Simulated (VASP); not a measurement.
Method: PBEsol GGA, VASP's PBE PAW potentials (set 64) (plane waves; VASP 6.6.1).

VASP input:

**POSCAR**
```
Se
1
    1.7543824794    -3.0386795278     0.0000000000
    1.7543824794     3.0386795278     0.0000000000
    0.0000000000     0.0000000000     5.1232671501
Se
3
Direct
  0.0000000000   0.2932993512   0.6666670000
  0.7067006488   0.7067006488   0.0000000000
  0.2932993512   0.0000000000   0.3333330000
```

**KPOINTS**
```
Automatic mesh
0
gamma
  7 7 5
0 0 0
```

INCAR:
```
ALGO = Normal
EDIFF = 1E-6
EDIFFG = -0.02
ENCUT = 500
GGA = PS
IBRION = 2
ISIF = 3
ISMEAR = 0
LASPH = .True.
LCHARG = .False.
LMAXMIX = 4
LREAL = .False.
LWAVE = .False.
NELM = 100
NSW = 40
PREC = Accurate
PSTRESS = 300
SIGMA = 0.05
SYSTEM = Se
```

POTCAR, in this order: Se (PBE.64 set). Program: vasp_std.

Energy and stress use the plane-wave basis of the starting cell.

Q: What does the run give for the energy per atom (σ→0), volume per atom, band gap (on the k-mesh)?

A: 
The energy per atom (σ→0) is -3.319 eV/atom and the band gap (on the k-mesh) is none (metal, semimetal or under 0.01 eV). The volume per atom is 16.36 Å³/atom.

File OSZICAR:
```
...
  17 F= -.76851847E+00 E0= -.76787077E+00  d E =-.945835E-04
       N       E                     dE             d eps       ncg     rms          rms(c)
DAV:   1    -0.995737202245E+01   -0.72709E-02   -0.23420E-02   877   0.101E+00    0.584E-02
DAV:   2    -0.995744415757E+01   -0.72135E-04   -0.10131E-03  1022   0.223E-01    0.224E-02
DAV:   3    -0.995743583191E+01    0.83257E-05   -0.99020E-06   912   0.234E-02    0.119E-02
DAV:   4    -0.995743245706E+01    0.33748E-05   -0.64305E-06   902   0.159E-02    0.299E-03
DAV:   5    -0.995743240481E+01    0.52252E-07   -0.16149E-07   451   0.307E-03
  18 F= -.76872396E+00 E0= -.76795981E+00  d E =-.300076E-03
```

The run starts from trigonal Se (chains, P3₁21) and relaxes it under an external pressure of 30 GPa. The chains all but lose their identity: each atom ends with six nearly equally distant neighbours. Real selenium takes other structures at this pressure, so this cell is hypothetical. F and E0 on the numbered summary lines of OSZICAR include the pressure–volume term, while the energy per atom given above doesn't. Symmetry was kept, so distortions that lower it aren't found. The k-mesh is coarse (spacing up to 0.32 per Å, 2π included), so the numbers may not be converged in it.
